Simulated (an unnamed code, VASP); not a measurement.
## One calculation of Li3Zn, two programs

```
Li Zn
1.0
     4.05496    0.00000    0.00000
     0.00000    4.05496    0.00000
     0.00000    0.00000    4.05496
Li Zn
3 1
Direct
  0.50000 0.00000 0.00000
  0.00000 0.50000 0.00000
  0.00000 0.00000 0.50000
  0.50000 0.50000 0.50000
```

The cell was built by a generator and needn't be a form met in nature.

Alike in both runs: task relaxation of cell and atoms; functional LDA; k mesh 5 × 5 × 5; occupations fermi-dirac, width 0.05 eV; no spin polarisation.

|  | VASP | unnamed code |
| --- | --- | --- |
| version | VASP 6.6.1 | unnamed code |
| potentials or method | VASP PAW LDA potentials, release 64 (Li_sv, Zn) | unnamed-code PAW |
| plane-wave cutoff (eV) | 600 | 420 |
| valence electrons in the cell | 21 | 21 |

The unnamed code gave:

- gap on the k mesh at the Fermi level, each at its own relaxed structure (eV): none
- relaxed volume (Å³/atom): 15.12
- relaxed cell length with the largest relative difference (Å): 3.925
- energy change over the relaxation (meV/atom): -11

Q: Which values does VASP return?

A: gap on the k mesh at the Fermi level, each at its own relaxed structure (eV): none; relaxed volume (Å³/atom): 15.04; relaxed cell length with the largest relative difference (Å): 3.918; energy change over the relaxation (meV/atom): -12.

A gap of «none» marks a metal or a gap that the smearing closes.

Caveats: the cutoff is under 1.25 times the usual one of these potentials, so pressure, stress and relaxed cells hold a basis-set (Pulay) error (VASP); the plane-wave basis is chosen anew once the cell has moved, so the energies of steps on either side of that aren't comparable (unnamed code); the PAW data sets come from PBE, with cores solved anew for the run's functional, which leaves a small shift of forces and pressure (unnamed code).

How long it took:

- unnamed code: 2.1 s of wall time on 2 threads of an Arm Neoverse V1, started by `dft run input.yaml --threads 2 --pin off --max-ram 5632MiB --backend cpu --events-out ev --progress --plain --runs-dir out`.

Each time is that of a single run on a shared host, so it is rough. The unnamed code's time covers its whole relaxation, of 4 steps. The unnamed code was a development build.
